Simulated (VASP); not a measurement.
These are LDA (Ceperley-Alder, Perdew-Zunger), VASP's LDA PAW potentials (set 64) (plane waves; VASP) values and carry that method's errors.

VASP input:

### INCAR
```
SYSTEM = YAs
PREC = Accurate; ENCUT = 400; LREAL = F
LASPH = T
EDIFF = 1E-7; NELM = 100; ALGO = Normal
LMAXMIX = 4
ISMEAR = -5
ISIF = 2
LWAVE = F; LCHARG = T; LORBIT = 11
NEDOS = 601
```

File POSCAR:
```
YAs
1
    0.0000000000     2.8507025255     2.8507025255
    2.8507025255     0.0000000000     2.8507025255
    2.8507025255     2.8507025255     0.0000000000
Y As
1 1
Direct
  0.0000000000   0.0000000000   0.0000000000
  0.5000000000   0.5000000000   0.5000000000
```

### KPOINTS
```
Automatic mesh
0
G
  12 12 12
```

POTCAR, in this order: Y_sv As (LDA.64 set). Program: vasp_std.

**Question.** Estimate the energy per atom (σ→0), band gap (on the k-mesh).

**Answer.** 
The energy per atom (σ→0) is -7.794 eV/atom. The band gap (on the k-mesh) comes out as none (metal, semimetal or under 0.01 eV).

File OSZICAR:
```
...
DAV:  10    -0.155876422469E+02    0.24594E-03   -0.84165E-04  2136   0.244E-01    0.177E-01
DAV:  11    -0.155876524198E+02   -0.10173E-04   -0.65148E-05  2400   0.741E-02    0.436E-02
DAV:  12    -0.155876586186E+02   -0.61987E-05   -0.57257E-06  2112   0.198E-02    0.155E-02
DAV:  13    -0.155876564107E+02    0.22079E-05   -0.59956E-07  2356   0.622E-03    0.381E-03
DAV:  14    -0.155876566323E+02   -0.22164E-06   -0.22152E-08  1264   0.111E-03    0.856E-04
DAV:  15    -0.155876567440E+02   -0.11168E-06   -0.37036E-09  1164   0.448E-04    0.670E-04
DAV:  16    -0.155876568028E+02   -0.58876E-07   -0.17764E-09  1100   0.365E-04
   1 F= -.15587657E+02 E0= -.15587657E+02  d E =0.000000E+00
```

The structure comes from a computed database's YAs entry (Fm-3m); how it stands against other phases isn't given here. It was relaxed first, which changed the volume by -6 %.
